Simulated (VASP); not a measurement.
# NbSiN3 (P1) in VASP: relaxation of cell and atoms with PBE

Aim: the relaxation of cell and atoms of NbSiN3 with PBE.

Everything below comes from runs of VASP 6.6.1. Logs are shortened: lines on timing, memory, paths and dates and some standing lists are left out, and cuts for length are marked.

## Step 1: Starting point

The typed cell holds 10 atoms: a = 5.719 Å, b = 5.713 Å, c = 5.253 Å, α = 94.26°, β = 95.40°, γ = 123.62°.

The cell was built by a generator and needn't be a form met in nature.

## Step 2: Relaxation of cell and atoms, PBE

INCAR reads:

```
SYSTEM = NbSiN3
PREC = Normal
ENCUT = 520
EDIFF = 1E-5
ISMEAR = 0
SIGMA = 0.05
LREAL = Auto
LASPH = .True.
NELM = 80
ALGO = Fast
ISIF = 3
LWAVE = .False.
LCHARG = .False.
GGA = PE
IBRION = 2
NSW = 110
EDIFFG = -0.03
ISYM = 0
KPAR = 2
```

KPOINTS reads:

```
Automatic mesh
0
Gamma
  4 4 4
  0 0 0
```

POSCAR reads:

```
NbSiN3
1.0
    2.7033452600     -5.0397762900     -0.0407380000
    2.6967990600      5.0363061400      0.0160468800
   -0.9135246700      0.0295699400      5.1726770100
Nb Si N
2 2 6
Direct
    0.9518139900      0.6007991500      0.6662585300
    0.6300056700      0.9669512500      0.7064265700
    0.3402257700      0.0467988100      0.2101036500
    0.9924888100      0.3091578600      0.2340841200
    0.1724161100      0.1353591000      0.2724071900
    0.6975546500      0.2372770900      0.3426127400
    0.2585561000      0.7107211200      0.3607201000
    0.7238743800      0.6962869000      0.7244641500
    0.9292340400      0.3333841100      0.9226251300
    0.3366861000      0.9246703900      0.8946728600
```

Potentials or basis: VASP PAW PBE potentials, release 64 (Nb_sv, Si, N).

The run is started by

```
> cat potpaw_PBE.64/Nb_sv/POTCAR potpaw_PBE.64/Si/POTCAR potpaw_PBE.64/N/POTCAR > POTCAR
> mpirun -np 2 vasp_std > vasp.out
```

OUTCAR:

```text
SYSTEM = NbSiN3
   PREC = Normal
   ENCUT = 520
   EDIFF = 1E-5
   ISMEAR = 0
   LREAL = Auto
   LASPH = .True.
   NELM = 80
   ISIF = 3
   GGA = PE
   IBRION = 2
   NSW = 110
   EDIFFG = -0.03
   ISYM = 0

 ion  position               nearest neighbor table
   1  0.952  0.601  0.666-   8 1.71   9 2.07  10 2.09   6 2.23   7 2.35   4 2.82
   2  0.630  0.967  0.706-   8 1.90  10 1.94   9 1.98   7 2.32   4 3.07
   3  0.340  0.047  0.210-   5 1.36   6 1.73  10 1.74   7 1.96   4 3.09   4 3.14
   4  0.992  0.309  0.234-   6 1.67   9 1.67   5 1.79   7 1.93   1 2.82   2 3.07   3 3.09   3 3.14

   5  0.172  0.135  0.272-   3 1.36   4 1.79
   6  0.698  0.237  0.343-   4 1.67   3 1.73   1 2.23
   7  0.259  0.711  0.361-   4 1.93   3 1.96   2 2.32   1 2.35
   8  0.724  0.696  0.724-   1 1.71   2 1.90
   9  0.929  0.333  0.923-   4 1.67   2 1.98   1 2.07
  10  0.337  0.925  0.895-   3 1.74   2 1.94   1 2.09

IMPORTANT INFORMATION: All symmetrisations will be switched off!
NOSYMM: (Re-)initialisation of all symmetry stuff for point group C_1.

----------------------------------------------------------------------------------------

                                     Primitive cell

  volume of cell :     140.6105

  direct lattice vectors                    reciprocal lattice vectors
     2.703345260 -5.039776290 -0.040738000     0.185268617 -0.099312150  0.033287233
     2.696799060  5.036306140  0.016046880     0.185391082  0.099184044  0.032174145
    -0.913524670  0.029569940  5.172677010     0.000883976 -0.001089837  0.193485841

  length of vectors
     5.719185277  5.712911885  5.252807740     0.212827168  0.212702853  0.193490929

  position of ions in fractional coordinates (direct lattice)
     0.951813990  0.600799150  0.666258530
     0.630005670  0.966951250  0.706426570
     0.340225770  0.046798810  0.210103650
     0.992488810  0.309157860  0.234084120
     0.172416110  0.135359100  0.272407190
     0.697554650  0.237277090  0.342612740
     0.258556100  0.710721120  0.360720100
     0.723874380  0.696286900  0.724464150
     0.929234040  0.333384110  0.922625130
     0.336686100  0.924670390  0.894672860

  ion indices of the primitive-cell ions
   primitive index   ion index
                 1           1
                 2           2
                 3           3
                 4           4
                 5           5
                 6           6
                 7           7
[... 91 lines left out ...]
   EFERMI_NEDOS =   21; number of points for ismear=-14 and -15
   IALGO  =     68    algorithm
   IMIX   =      4    mixing-type and parameters
     AMIX     =   0.40;   BMIX     =  1.00
     AMIX_MAG =   1.60;   BMIX_MAG =  1.00
  volume/ion in A,a.u.               =      14.06        94.89
  Fermi-wavevector in a.u.,A,eV,Ry     =   1.259299  2.379730 21.576587  1.585834
  Thomas-Fermi vector in A             =   2.392866
   LORBIT       =      0    0 simple, 1 ext, 2 COOP (PROOUT), +10 PAW based schemes
   GGA     = PE    functional components
   LHFCALC =     F    Hartree Fock is set to
   AEXX    =    0.0000 exact exchange contribution
   IVDW    =     0    specifies the selected vdW correction
   LEPSILON=     F    determine dielectric tensor
   LRPA    =     F    only Hartree local field effects (RPA)
 conjugate gradient relaxation of ions
 non-spin polarized calculation
 RMM-DIIS sequential band-by-band and
 Gauss-broadening in eV      SIGMA  =   0.05
  energy-cutoff  :      520.00
  volume of cell :      140.61
 maximum number of plane-waves:      3804
   NGX = 21   NGY = 21   NGZ = 19

--------------------------------------- Ionic step        1  -------------------------------------------

 number of electron      63.9999992 magnetization

 Free energy of the ion-electron system (eV)
  ---------------------------------------------------
  ext. energy  EPLUGINS =         0.00000000
  ---------------------------------------------------
  free energy    TOTEN  =       -84.82662233 eV

  energy without entropy =      -84.82662233  energy(sigma->0) =      -84.82662233

------------------------ aborting loop because EDIFF is reached ----------------------------------------

  FORCE on cell =-STRESS in cart. coord.  units (eV):
  Direction    XX          YY          ZZ          XY          YZ          ZX
  --------------------------------------------------------------------------------------
  -------------------------------------------------------------------------------------
  Total       -1.1987426     25.4054932      2.8851318     -8.0102695      9.6952246     -2.2677123
  in kB      -13.6589971    289.4812903     32.8744520    -91.2725106    110.4716252    -25.8393047
  external PRESSURE =     102.8989151 kB  Pullay stress =       0.0000000 kB
[... 113 lines left out ...]
  FREE ENERGIE OF THE ION-ELECTRON SYSTEM (eV)
  ---------------------------------------------------
  free  energy   TOTEN  =       -86.1448645210 eV

  energy  without entropy=      -86.1433937054  energy(sigma->0) =      -86.14412911

[... ionic steps 4 to 33 ...]

--------------------------------------- Ionic step       34  -------------------------------------------

 number of electron      63.9999990 magnetization

------------------------ aborting loop because EDIFF is reached ----------------------------------------
[... 83 lines left out ...]
--------------------------------------- Ionic step       36  -------------------------------------------

 number of electron      63.9999990 magnetization

 Free energy of the ion-electron system (eV)
  ---------------------------------------------------
  ext. energy  EPLUGINS =         0.00000000
  ---------------------------------------------------
  free energy    TOTEN  =       -89.23178335 eV

  energy without entropy =      -89.23178335  energy(sigma->0) =      -89.23178335

 E-fermi :   5.0745     XC(G=0):  -9.9461

 val. band max:        4.7854794506   @ k =  -0.0000   0.0000   0.2500
 cond. band min:       6.1342944465   @ k =   0.2500   0.5000   0.0000
 fundamental gap:      1.3488149960
 Fermi energy:         5.0744783850

 k-point     1 :       0.0000    0.0000    0.0000
  band No.  band energies     occupation
      1     -50.5438      2.00000
      2     -50.4878      2.00000
      3     -26.9204      2.00000
      4     -26.8975      2.00000
      5     -26.7078      2.00000
      6     -26.6300      2.00000
[... 973 lines left out ...]
     37       8.4758      0.00000
     38       8.8965      0.00000

 [... further k-points ...]
[... 5 lines left out ...]
  --------------------------------------------------------------------------------------
  -------------------------------------------------------------------------------------
  Total        0.0320553     -0.0097614      0.0387587     -0.0012486     -0.0117715      0.0356164
  in kB        0.3700151     -0.1126760      0.4473926     -0.0144123     -0.1358783      0.4111199
  external PRESSURE =       0.2349106 kB  Pullay stress =       0.0000000 kB
[... 25 lines left out ...]
  FREE ENERGIE OF THE ION-ELECTRON SYSTEM (eV)
  ---------------------------------------------------
  free  energy   TOTEN  =       -89.2317833544 eV

  energy  without entropy=      -89.2317833544  energy(sigma->0) =      -89.23178335

 reached required accuracy - stopping structural energy minimisation
```

OSZICAR:

```text
N       E                     dE             d eps       ncg     rms          rms(c)
DAV:   1     0.613913234602E+03    0.61391E+03   -0.33922E+04  2744   0.162E+03
DAV:   2    -0.457222535602E+02   -0.65964E+03   -0.63803E+03  3814   0.547E+02
DAV:   3    -0.103626119657E+03   -0.57904E+02   -0.57415E+02  4072   0.148E+02
[... 478 lines left out ...]
       N       E                     dE             d eps       ncg     rms          rms(c)
DAV:   1    -0.892317596374E+02   -0.47730E-04   -0.25242E-02  2748   0.103E+00    0.538E-02
RMM:   2    -0.892317731440E+02   -0.13507E-04   -0.79728E-04  3166   0.232E-01    0.391E-02
RMM:   3    -0.892317788722E+02   -0.57282E-05   -0.26135E-04  3802   0.116E-01    0.104E-02
RMM:   4    -0.892317833544E+02   -0.44822E-05   -0.64547E-05  2588   0.469E-02
  36 F= -.89231783E+02 E0= -.89231783E+02  d E =-.707064E-04
```

Wall time 17 min (2 MPI ranks of Intel Xeon 6975P-C (Granite Rapids), shared host); peak memory 0.26 GiB.

Results:

| Quantity | Value |
| --- | --- |
| Free energy | -89.2318 eV |
| Relaxed volume | 13.88 Å³/atom |
| Relaxed cell | a = 5.707 Å, b = 5.706 Å, c = 5.227 Å, α = 94.56°, β = 94.69°, γ = 124.13° |
| Space group after relaxing (to 0.05 Å) | Cm (No. 8) |
| Energy gained by relaxing | 440.5 meV/atom |
| Ionic steps | 36 |
| Pressure after relaxing | 0.0 GPa |
| Largest force after relaxing | 0.029 eV/Å |
| Band gap on the k mesh | 1.35 eV, indirect (least direct gap 1.43 eV) |

Forces on the atoms (eV/Å):
```
Nb  -0.003  0.008 -0.009
Nb   0.007 -0.001 -0.015
Si  -0.005  0.028  0.003
Si   0.007  0.004 -0.004
N   -0.004 -0.029  0.004
N   -0.002  0.006 -0.005
N   -0.002  0.007  0.001
N   -0.004 -0.012  0.006
N    0.009  0.000  0.005
N   -0.003 -0.011  0.014
```

Step by step:
```tsv
step	energy change (eV)	largest force (eV/Å)	pressure (GPa)	volume (Å³)
1	0.0000	23.0254	10.29	140.61
2	70.8039	293.8433	81.54	158.58
3	-1.3182	12.1321	0.77	144.21
4	-2.0885	8.5721	-0.32	143.33
5	-2.7313	5.3943	0.02	141.97
6	-2.7766	4.4921	0.79	141.49
7	-3.8171	3.3328	-3.33	143.62
8	-3.9680	2.5220	-3.47	143.03
9	-4.0849	4.4898	2.61	138.65
10	-4.2385	1.6582	-0.50	140.51
11	-4.2910	1.4974	1.12	138.74
12	-4.3242	0.7543	0.34	139.42
13	-4.3671	0.3122	-0.05	139.43
14	-4.3713	0.4781	-0.20	139.43
15	-4.3821	0.5641	0.35	139.18
16	-4.3835	0.4032	0.21	139.25
17	-4.3918	0.1806	-0.21	139.37
18	-4.3918	0.1809	-0.24	139.38
19	-4.3958	0.2210	-0.06	139.14
20	-4.3959	0.2634	-0.03	139.10
21	-4.3990	0.1234	0.20	138.91
22	-4.3992	0.1795	0.26	138.86
23	-4.4015	0.1100	-0.05	138.99
24	-4.4017	0.1453	-0.14	139.03
25	-4.4033	0.0707	-0.05	138.95
26	-4.4035	0.0800	-0.02	138.93
27	-4.4035	0.1342	0.03	138.88
28	-4.4036	0.0971	0.00	138.91
29	-4.4046	0.0632	0.03	138.85
30	-4.4047	0.0857	0.04	138.82
31	-4.4048	0.1626	-0.04	138.85
32	-4.4049	0.0471	0.00	138.84
33	-4.4049	0.0549	0.00	138.84
34	-4.4051	0.0313	-0.05	138.85
35	-4.4051	0.0340	-0.05	138.85
36	-4.4052	0.0293	0.02	138.80
```

Final structure:
```
Nb Si N
1.0
     2.67356   -5.04194   -0.00801
     2.67286    5.04132   -0.00206
    -0.89034    0.00339    5.15109
Nb Si N
2 2 6
Direct
  0.95956 0.60756 0.67164
  0.61455 0.95262 0.67204
  0.34781 0.02521 0.21757
  0.03266 0.34055 0.21804
  0.15382 0.14641 0.28901
  0.72020 0.23697 0.37052
  0.24456 0.71275 0.37045
  0.69905 0.69202 0.74383
  0.92392 0.33007 0.89090
  0.33672 0.91726 0.89039
```

Levels at points of the mesh, in eV from the valence-band top:
| k point | band 30 | band 31 | band 32 | band 33 | band 34 | band 35 |
| --- | --- | --- | --- | --- | --- | --- |
| (0.00, 0.00, 0.00) | -1.10 | -0.68 | -0.03 | 1.40 | 2.24 | 2.68 |
| (0.50, 0.00, 0.00) | -1.06 | -0.78 | -0.43 | 1.59 | 1.88 | 2.31 |
| (0.00, 0.50, 0.00) | -1.06 | -0.79 | -0.43 | 1.59 | 1.88 | 2.31 |
| (0.50, 0.50, 0.00) | -1.09 | -1.06 | -0.47 | 1.44 | 2.29 | 2.75 |
| (0.00, 0.00, 0.50) | -1.02 | -0.39 | -0.07 | 1.53 | 1.93 | 2.55 |
| (0.50, 0.00, 0.50) | -1.31 | -0.42 | -0.30 | 1.65 | 2.05 | 2.41 |
| (0.00, 0.50, 0.50) | -1.31 | -0.42 | -0.30 | 1.65 | 2.06 | 2.40 |
| (0.50, 0.50, 0.50) | -1.30 | -0.89 | -0.44 | 1.58 | 2.21 | 2.36 |

A k mesh can miss the band edges.
